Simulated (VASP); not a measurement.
VASP runs on SiSnPd5 (space group P4/mmm) share one base input (PBEsol GGA, plane waves, VASP's PBE PAW potentials (set 64)) and change the settings named in each case.

POSCAR:
```
SiSnPd5
3.981620
  1.0000000000   0.0000000000   0.0000000000
  0.0000000000   1.0000000000   0.0000000000
  0.0000000000   0.0000000000   1.7423837533
Si Sn Pd
1 1 5
Direct
  0.0000000000   0.0000000000   0.5000000000
  0.5000000000   0.5000000000   0.0000000000
  0.0000000000   0.0000000000   0.0000000000
  0.5000000000   0.0000000000   0.7047900000
  0.5000000000   0.0000000000   0.2952100000
  0.0000000000   0.5000000000   0.7047900000
  0.0000000000   0.5000000000   0.2952100000
```

KPOINTS:
```
Automatic mesh
0
Gamma
7 7 4
0 0 0
```

INCAR:
```
! general
SYSTEM   =  SiSnPd5
PREC     =  Accurate
ENCUT    =  300
LREAL    =  F   ! projection in real space or not
LASPH    =  T

! electronic loop
EDIFF    =  1E-6
NELM     =  100
ALGO     =  Normal   ! blocked Davidson
LMAXMIX  =  4

! smearing
ISMEAR   =  0
SIGMA    =  0.05   ! width (eV)

! functional
GGA      =  PS   ! PBEsol

! ions
ISIF     =  2

! output
LWAVE    =  F
LCHARG   =  F
```

POTCAR, in this order: Si Sn_d Pd (PBE.64 set). Program: vasp_std.

Task: The input is changed, and against the base run the pressure goes up by 0.02 GPa; the largest force rises by 0.002 eV/Å. Name the change that produced these shifts.
A) GGA removed, POTCAR Si Sn_d Pd (LDA.64 set)
B) GGA_COMPAT = .FALSE., LNONCOLLINEAR = .TRUE., LSORBIT = .TRUE., MAGMOM = 0.0 0.0 0.0 0.0 0.0 0.0 0.0 0.0 0.0 0.0 0.0 0.0 0.0 0.0 0.0 0.0 0.0 0.0 0.0 0.0 0.0, program vasp_ncl
C) KPOINTS 5×5×3 Γ-centred mesh

Result: B, GGA_COMPAT = .FALSE., LNONCOLLINEAR = .TRUE., LSORBIT = .TRUE., MAGMOM = 0.0 0.0 0.0 0.0 0.0 0.0 0.0 0.0 0.0 0.0 0.0 0.0 0.0 0.0 0.0 0.0 0.0 0.0 0.0 0.0 0.0, program vasp_ncl

At this cut-off the stress carries a Pulay error, which pulls relaxed volumes low.

The structure comes from a computed database's SiSnPd5 entry (P4/mmm); how it stands against other phases isn't given here. The cell was not relaxed at this level.
